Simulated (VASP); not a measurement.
VASP runs on CsCl (space group Pm-3m) share one base input (PBE GGA, plane waves, VASP's PBE PAW potentials (set 64)) and change the settings named in each case.

**KPOINTS**
```
Automatic
0
gamma
 4 4 4
```

**POSCAR**
```
CsCl
1
    4.1159370000     0.0000000000     0.0000000000
    0.0000000000     4.1159370000     0.0000000000
    0.0000000000     0.0000000000     4.1159370000
Cs Cl
1 1
Direct
  0.0000000000   0.0000000000   0.0000000000
  0.5000000000   0.5000000000   0.5000000000
```

INCAR:
```
SYSTEM = CsCl
PREC = Accurate; ENCUT = 300; LREAL = F
LASPH = T
EDIFF = 1E-6; NELM = 100; ALGO = Normal
LMAXMIX = 4
ISMEAR = -1; SIGMA = 0.01
GGA = PE
ISIF = 2
LWAVE = F; LCHARG = F
```

POTCAR, in this order: Cs_sv Cl (PBE.64 set). Program: vasp_std.

| change | E(σ→0) (eV/atom) | pressure (GPa) | gap on the mesh (eV) |
|---|---|---|---|
| base run | -3.2619 | 0.96 | 5.28 |
| GGA removed, POTCAR Cs_sv Cl (LDA.64 set) | -3.6311 | -2.15 | 4.87 |
| GGA_COMPAT = .FALSE., LNONCOLLINEAR = .TRUE., LSORBIT = .TRUE., MAGMOM = 0.0 0.0 0.0 0.0 0.0 0.0, program vasp_ncl | -3.3433 | 0.96 | 5.21 |
| KPOINTS 5×5×5 Γ-centred mesh | -3.2620 | 0.96 | 5.28 |
 Energies of different potentials or functionals have different zeros. At this cut-off the stress carries a Pulay error, which pulls relaxed volumes low.

The structure comes from a computed database's CsCl entry; how it stands against other phases isn't given here. The cell was not relaxed at this level, and it may have been scaled.
